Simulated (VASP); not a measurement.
VASP input:

INCAR:
```
SYSTEM = ZrS2
PREC = Accurate
ENCUT = 400
EDIFF = 1E-6
NELM = 100
ALGO = Normal
LREAL = .FALSE.
LASPH = .TRUE.
ISMEAR = 0
SIGMA = 0.05
LMAXMIX = 4
LWAVE = .FALSE.
LCHARG = .FALSE.
ISIF = 2
METAGGA = R2SCAN
LEPSILON = .TRUE.
```

### KPOINTS
```
Automatic mesh
0
Gamma
5 5 3
0 0 0
```

### POSCAR
```
ZrS2
1
    1.8666000000    -3.2330460000     0.0000000000
    1.8666000000     3.2330460000     0.0000000000
    0.0000000000     0.0000000000     5.9364000000
Zr S
1 2
Direct
  0.0000000000   0.0000000000   0.0000000000
  0.3333330000   0.6666670000   0.2500000000
  0.6666670000   0.3333330000   0.7500000000
```

POTCAR, in this order: Zr_sv S (PBE.64 set). Program: vasp_std.

What VASP printed:

**Question.** Read input and log: which fault does this run have?
(A) the Γ-only program was given a k-mesh
(B) the tetrahedron method needs a mesh, and KPOINTS holds a single point
(C) MAGMOM holds more values than there are atoms
(D) LEPSILON was set with a meta-GGA

**Answer.** D, LEPSILON was set with a meta-GGA. VASP stops with an error: You have switched on METAGGA and linear-response routines. This combination is currently not supported. If you have selected LEPSILON=.TRUE., you can try using LCALCEPS=.TRUE. instead. In all other cases, VASP will stop. SOOO sorry... ----> I REFUSE TO CONTINUE WITH THIS SICK JOB ... BYE!!! <----

To mend it, use a GGA with LEPSILON, or finite fields (LCALCEPS) with the meta-GGA. The plain static run on this cell (PBE GGA, plane waves, VASP's PBE PAW potentials (set 64)) converges, and its OSZICAR ends with
```
   1 F= -.21343262E+02 E0= -.21343262E+02  d E =-.653029E-21
```

The compound is ZrS2 in the 1T layered structure. The cell was not relaxed at this level.
